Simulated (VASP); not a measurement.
# Na16Cl15 (a cell with a defect) in VASP: single point with PBEsol

Aim: the single point of Na16Cl15 (a cell with a defect) with PBEsol.

Everything below comes from runs of VASP 6.6.1. Logs are shortened: lines on timing, memory, paths and dates and some standing lists are left out, and cuts for length are marked.

## 1. The cell of the first run

The cell holds a defect, 31 atoms: a = 9.699 Å, b = 9.699 Å, c = 9.699 Å, α = 109.47°, β = 109.47°, γ = 109.47°.

## 2. Single point, PBEsol, collinear spin

Input file INCAR:

```
  ALGO = Normal
  EDIFF = 1E-6
  ENCUT = 520
  GGA = PS
  ISIF = 2
  ISMEAR = -1
  ISPIN = 2
  LASPH = True
  LCHARG = True
  LELF = True
  LORBIT = 11
  LREAL = Auto
  LVHAR = True
  LWAVE = False
  MAGMOM = 0 0 0 0 0 0.02 0.02 0 0 0.02 0 0.02 0 0 0.02 0.02 0 0 0 0 0 0.01 0 0 0 0 0 0 0 0 0
  NBANDS = 134
  NELM = 150
  NUPDOWN = 1.0
  PREC = Accurate
  SIGMA = 0.01
```

Input file KPOINTS:

```
k-points
0
Gamma
  1 1 1
```

Input file POSCAR:

```
Na16Cl15
1.0
   -5.6000000000      5.6000000000      5.6000000000
    5.6000000000     -5.6000000000      5.6000000000
    5.6000000000      5.6000000000     -5.6000000000
Na Cl
16 15
Direct
   -0.0013336719     -0.0000542925      0.0001284947
   -0.0014626410      0.2497605908      0.7501443068
   -0.0014544696      0.4998733929      0.5000540492
   -0.0013004711      0.7500071070      0.2499972185
    0.2487863299     -0.0000963541      0.7499604143
    0.2548857643      0.2561041663      0.5001228426
    0.2547271080      0.4995715180      0.2561936902
    0.2485853543      0.7499178294      0.0000330297
    0.4986376351     -0.0001870945      0.5000562933
    0.4988378511      0.2562341432      0.2563428443
    0.4986198339      0.4998946673      0.0000172552
    0.4984091398      0.7434884059      0.7437455482
    0.7484969951     -0.0001596845      0.2502201670
    0.7487270940      0.2499175207      0.0000882268
    0.7424760341      0.5001845508      0.7438740794
    0.7422424648      0.7435451925      0.4999825105
   -0.0014108853     -0.0001786461      0.5001079738
   -0.0045903611      0.2482100598      0.2486234846
   -0.0013690672      0.4999404680      0.0000396611
    0.0017634693      0.7516410654      0.7515658902
    0.2472913117     -0.0030186222      0.2485867937
    0.2472046230      0.2482297018     -0.0030783020
    0.2468870479      0.4997548145      0.7515661271
    0.2469712491      0.7512133261      0.4998606494
    0.4987078624     -0.0000701038      0.0000993998
    0.4988639515      0.2485020344      0.7516272597
    0.4983832430      0.7511778894      0.2484278350
    0.7500225659      0.0027355787      0.7516006433
    0.7502075217      0.2484767321      0.5002857173
    0.7502559316      0.5000367514      0.2484790761
    0.7501150742      0.7515759030      0.0031788732
```

Potentials or basis: VASP PAW PBE potentials, release 64 (Na_pv, Cl).

The run is started by

```
$ cat potpaw_PBE.64/Na_pv/POTCAR potpaw_PBE.64/Cl/POTCAR > POTCAR
$ mpirun -np 1 vasp_gam > vasp.out
```

OUTCAR:

```text
EDIFF = 1E-6
   ENCUT = 520
   GGA = PS
   ISIF = 2
   ISMEAR = -1
   ISPIN = 2
   LASPH = True
   LORBIT = 11
   LREAL = Auto
   NELM = 150
   NUPDOWN = 1.0
   PREC = Accurate

 ion  position               nearest neighbor table
   1  0.999  1.000  0.000-
   2  0.999  0.250  0.750-
   3  0.999  0.500  0.500-
   4  0.999  0.750  0.250-
   5  0.249  1.000  0.750-
   6  0.255  0.256  0.500-
[... 23 lines left out ...]
  30  0.750  0.500  0.248-
  31  0.750  0.752  0.003-

  LATTYP: Found a body centered cubic cell.
 ALAT       =    11.2000000000

  Lattice vectors:

 A1 = (  -5.6000000000,   5.6000000000,   5.6000000000)
 A2 = (   5.6000000000,  -5.6000000000,   5.6000000000)
 A3 = (   5.6000000000,   5.6000000000,  -5.6000000000)

Analysis of symmetry for initial positions (statically):
=====================================================================
 Subroutine PRICEL returns:
 Original cell was already a primitive cell.

 Routine SETGRP: Setting up the symmetry group for a
 body centered cubic supercell.

 Subroutine GETGRP returns: Found  1 space group operations
 (whereof  1 operations were pure point group operations)
 out of a pool of 48 trial point group operations.

The static configuration has the point symmetry C_1 .

Analysis of symmetry for dynamics (positions and initial velocities):
=====================================================================
 Subroutine PRICEL returns:
 Original cell was already a primitive cell.

 Routine SETGRP: Setting up the symmetry group for a
 body centered cubic supercell.

 Subroutine GETGRP returns: Found  1 space group operations
 (whereof  1 operations were pure point group operations)
 out of a pool of 48 trial point group operations.

The dynamic configuration has the point symmetry C_1 .

Analysis of structural, dynamic, and magnetic symmetry:
=====================================================================
 Subroutine PRICEL returns:
 Original cell was already a primitive cell.

 Routine SETGRP: Setting up the symmetry group for a
 body centered cubic supercell.

 Subroutine GETGRP returns: Found  1 space group operations
 (whereof  1 operations were pure point group operations)
 out of a pool of 48 trial point group operations.

The overall configuration has the point symmetry C_1 .

 Subroutine INISYM returns: Found  1 space group operations
 (whereof  1 operations are pure point group operations),
 and found     1 'primitive' translations

----------------------------------------------------------------------------------------

                                     Primitive cell

  volume of cell :     702.4640

  direct lattice vectors                    reciprocal lattice vectors
    -5.600000000  5.600000000  5.600000000     0.000000000  0.089285714  0.089285714
     5.600000000 -5.600000000  5.600000000     0.089285714  0.000000000  0.089285714
     5.600000000  5.600000000 -5.600000000     0.089285714  0.089285714  0.000000000

  length of vectors
     9.699484522  9.699484522  9.699484522     0.126269068  0.126269068  0.126269068

  position of ions in fractional coordinates (direct lattice)
     0.998666328  0.999945707  0.000128495
     0.998537359  0.249760591  0.750144307
     0.998545530  0.499873393  0.500054049
     0.998699529  0.750007107  0.249997218
     0.248786330  0.999903646  0.749960414
     0.254885764  0.256104166  0.500122843
[... 23 lines left out ...]
     0.750255932  0.500036751  0.248479076
     0.750115074  0.751575903  0.003178873

  ion indices of the primitive-cell ions
   primitive index   ion index
                 1           1
                 2           2
                 3           3
                 4           4
                 5           5
                 6           6
[... 23 lines left out ...]
                30          30
                31          31

----------------------------------------------------------------------------------------

 KPOINTS: k-points

Automatic generation of k-mesh.
 Grid dimensions read from file:
 generate k-points for:    1    1    1

 Generating k-lattice:

  Cartesian coordinates                     Fractional coordinates (reciprocal lattice)
     0.000000000  0.089285714  0.089285714     1.000000000  0.000000000  0.000000000
     0.089285714  0.000000000  0.089285714     0.000000000  1.000000000  0.000000000
     0.089285714  0.089285714  0.000000000     0.000000000  0.000000000  1.000000000

  Length of vectors
     0.126269068  0.126269068  0.126269068

  Shift w.r.t. Gamma in fractional coordinates (k-lattice)
     0.000000000  0.000000000  0.000000000

 Subroutine IBZKPT returns following result:
 ===========================================

 Found      1 irreducible k-points:

 Following reciprocal coordinates:
            Coordinates               Weight
  0.000000  0.000000  0.000000      1.000000
   k-points           NKPTS =      1   k-points in BZ     NKDIM =      1   number of bands    NBANDS=    134
   number of dos      NEDOS =    301   number of ions     NIONS =     31
   total plane-waves  NPLWV = 373248
   dimension x,y,z NGX =    72 NGY =   72 NGZ =   72
   dimension x,y,z NGXF=   144 NGYF=  144 NGZF=  144
   ions per type =              16  15
   NGX,Y,Z   is equivalent  to a cutoff of  12.34, 12.34, 12.34 a.u.
   NGXF,Y,Z  is equivalent  to a cutoff of  24.68, 24.68, 24.68 a.u.
 SYSTEM =  unknown system
   PREC   = accura    normal or accurate (medium, high low for compatibility)
   ISTART =      0    job   : 0-new  1-cont  2-samecut
   ICHARG =      2    charge: 1-file 2-atom 10-const
   ISPIN  =      2    spin polarized calculation?
   LNONCOLLINEAR =      F non collinear calculations
   LSORBIT =      F    spin-orbit coupling
   LASPH  =      T    aspherical Exc in radial PAW
   ENCUT  =  520.0 eV  38.22 Ry    6.18 a.u.  18.03 18.03 18.03*2*pi/ulx,y,z
   NELM   =    150;   NELMIN=  2; NELMDL= -5     # of ELM steps
   EDIFF  = 0.1E-05   stopping-criterion for ELM
   LREAL  =      T    real-space projection
   EDIFFG = 0.1E-04   stopping-criterion for IOM
   NSW    =      0    number of steps for IOM
   IBRION =     -1    ionic relax: 0-MD 1-quasi-New 2-CG
   NFREE  =      0    steps in history (QN), initial steepest desc. (CG)
   ISIF   =      2    stress and relaxation
   ISYM   =      2    0-nonsym 1-usesym 2-fastsym
   POTIM  = 0.5000    time-step for ionic-motion
   TEBEG  =    0.0;   TEEND  =   0.0 temperature during run
   PSTRESS=    0.0 pullay stress
   NELECT =     217.0000    total number of electrons
   NUPDOWN=       1.0000    fix difference up-down
   EMIN   =  10.00;   EMAX   =-10.00  energy-range for DOS
   EFERMI =   0.00;   METHOD = LEGACY
   ISMEAR =    -1;   SIGMA  =   0.01  broadening in eV -4-tet -1-fermi 0-gaus
   EFERMI_NEDOS =   21; number of points for ismear=-14 and -15
   IALGO  =     38    algorithm
   IMIX   =      4    mixing-type and parameters
     AMIX     =   0.40;   BMIX     =  1.00
     AMIX_MAG =   1.60;   BMIX_MAG =  1.00
  volume/ion in A,a.u.               =      22.66       152.92
  Fermi-wavevector in a.u.,A,eV,Ry     =   1.106675  2.091312 16.663454  1.224729
  Thomas-Fermi vector in A             =   2.243179
   LORBIT       =     11    0 simple, 1 ext, 2 COOP (PROOUT), +10 PAW based schemes
   GGA     = PS    functional components
   LHFCALC =     F    Hartree Fock is set to
   AEXX    =    0.0000 exact exchange contribution
   IVDW    =     0    specifies the selected vdW correction
   LEPSILON=     F    determine dielectric tensor
   LRPA    =     F    only Hartree local field effects (RPA)
 spin polarized calculation
  energy-cutoff  :      520.00
  volume of cell :      702.46
 maximum number of plane-waves:      9391
   NGX = 37   NGY = 37   NGZ = 37

 number of electron     216.9999853 magnetization       1.0002354

 Free energy of the ion-electron system (eV)
  ---------------------------------------------------
  ext. energy  EPLUGINS =         0.00000000
  ---------------------------------------------------
  free energy    TOTEN  =      -105.61988602 eV

  energy without entropy =     -105.61988602  energy(sigma->0) =     -105.61988602

 E-fermi :  -0.5251     XC(G=0):  -8.2780

 val. band max:        2.6113500465   @ k =   0.0000   0.0000   0.0000
 cond. band min:       3.3992558880   @ k =   0.0000   0.0000   0.0000
 fundamental gap:      0.7879058414
 Fermi energy:         2.9454119342

 spin component 1

 k-point     1 :       0.0000    0.0000    0.0000
  band No.  band energies     occupation
      1     -21.7321      1.00000
      2     -21.7248      1.00000
      3     -21.7246      1.00000
      4     -21.7244      1.00000
      5     -21.7207      1.00000
      6     -21.7205      1.00000
[... 112 lines left out ...]
    119       7.0434      0.00000
    120       7.3102      0.00000
 Fermi energy:        -0.5251495672

 spin component 2

 k-point     1 :       0.0000    0.0000    0.0000
  band No.  band energies     occupation
      1     -21.7128      1.00000
      2     -21.7070      1.00000
      3     -21.7068      1.00000
      4     -21.7067      1.00000
      5     -21.7024      1.00000
      6     -21.7021      1.00000
[... 112 lines left out ...]
    119       7.1133      0.00000
    120       7.3375      0.00000
 [bands above 120 left out]

------------------------ aborting loop because EDIFF is reached ----------------------------------------

  FORCE on cell =-STRESS in cart. coord.  units (eV):
  Direction    XX          YY          ZZ          XY          YZ          ZX
  --------------------------------------------------------------------------------------
  -------------------------------------------------------------------------------------
  Total        0.3869718      0.3833116      0.3865724     -0.0013886      0.0025069     -0.0038337
  in kB        0.8826038      0.8742557      0.8816929     -0.0031671      0.0057177     -0.0087439
  external PRESSURE =       0.8795175 kB  Pullay stress =       0.0000000 kB

 VOLUME and BASIS-vectors are now :
 -----------------------------------------------------------------------------
  energy-cutoff  :      520.00
  volume of cell :      702.46
      direct lattice vectors                 reciprocal lattice vectors
    -5.600000000  5.600000000  5.600000000     0.000000000  0.089285714  0.089285714
     5.600000000 -5.600000000  5.600000000     0.089285714  0.000000000  0.089285714
     5.600000000  5.600000000 -5.600000000     0.089285714  0.089285714  0.000000000

 POSITION                                       TOTAL-FORCE (eV/Angst)
 -----------------------------------------------------------------------------------
      0.00788     -0.00644     11.19151         0.000035     -0.000355     -0.000491
      0.00766      8.39396      2.78966        -0.000038     -0.000342      0.000328
      0.00774      5.59287      5.59084         0.000669     -0.000383     -0.000155
      0.00731      2.79266      8.39277         0.000705     -0.000267     -0.001192
      8.40604     -0.00648      2.79289         0.000711     -0.000352     -0.000988
      2.80751      2.79386      0.06086         0.000341     -0.000397     -0.238363
[... 23 lines left out ...]
     -0.00974      2.79271      5.61016         0.116873      0.001665     -0.119652
      0.02598      0.00962      8.39167        -0.119610     -0.115587     -0.000724
 -----------------------------------------------------------------------------------
    total drift:                                0.002698     -0.000678     -0.003380

  FREE ENERGIE OF THE ION-ELECTRON SYSTEM (eV)
  ---------------------------------------------------
  free  energy   TOTEN  =      -105.6198860154 eV

  energy  without entropy=     -105.6198860154  energy(sigma->0) =     -105.61988602

 total charge

# of ion       s       p       d       tot
------------------------------------------
    1        0.044   5.983   0.000   6.027
    2        0.046   5.984   0.000   6.030
    3        0.044   5.983   0.000   6.027
    4        0.046   5.984   0.000   6.030
    5        0.046   5.984   0.000   6.030
    6        0.048   5.978   0.000   6.026
[... 23 lines left out ...]
   30        1.580   3.555   0.000   5.134
   31        1.580   3.555   0.000   5.134
--------------------------------------------------
tot         24.430 149.022   0.000 173.453

 magnetization (x)

# of ion       s       p       d       tot
------------------------------------------
    1        0.001  -0.000   0.000   0.001
    2        0.003   0.000   0.000   0.003
    3        0.001  -0.000   0.000   0.001
    4        0.003   0.000   0.000   0.003
    5        0.003   0.000   0.000   0.003
    6        0.010   0.003   0.000   0.014
[... 23 lines left out ...]
   30        0.003   0.001   0.000   0.004
   31        0.003   0.001   0.000   0.004
--------------------------------------------------
tot          0.120   0.029   0.000   0.149
```

Wall time 5.4 min (1 thread of Intel Xeon Platinum 8259CL at 2.50GHz (Skylake/Cascade Lake), shared host); peak memory 1 GiB.

What came out:

```
Free energy                                           : -105.6199 eV
Pressure                                              : 0.1 GPa
Largest force                                         : 0.239 eV/Å
Net moment                                            : 1.00 μB per cell
Valence electrons inside the program's atomic spheres : Na 6.03; Cl 5.13
```

Forces on the atoms (eV/Å):
```
Na   0.000  0.000  0.000
Na   0.000  0.000  0.000
Na   0.001  0.000  0.000
Na   0.001  0.000 -0.001
Na   0.001  0.000 -0.001
Na   0.000  0.000 -0.238
Na   0.001 -0.239  0.001
Na   0.000 -0.001  0.000
Na   0.001 -0.001 -0.001
Na  -0.238 -0.001 -0.001
Na   0.000  0.000  0.000
Na   0.238  0.000  0.000
Na   0.000  0.000  0.000
Na   0.001 -0.001 -0.001
Na   0.000  0.238 -0.001
Na   0.000  0.000  0.238
Cl  -0.001  0.000  0.002
Cl  -0.001  0.116  0.120
Cl  -0.001  0.002  0.000
Cl  -0.002 -0.116 -0.120
Cl   0.117 -0.001  0.117
Cl   0.120  0.117 -0.001
Cl  -0.117  0.001  0.119
Cl  -0.115  0.118  0.001
Cl  -0.001  0.000  0.000
Cl   0.000 -0.119  0.116
Cl   0.001  0.119 -0.114
Cl  -0.118 -0.001 -0.114
Cl   0.115 -0.118  0.001
Cl   0.117  0.002 -0.120
Cl  -0.120 -0.116 -0.001
```

Caveat: the k points lie up to 0.79 Å⁻¹ apart; the PAW data sets were made with another functional, which shifts forces and pressure a little; the total moment is fixed, so each spin has its own Fermi level and the state may be an excited one.
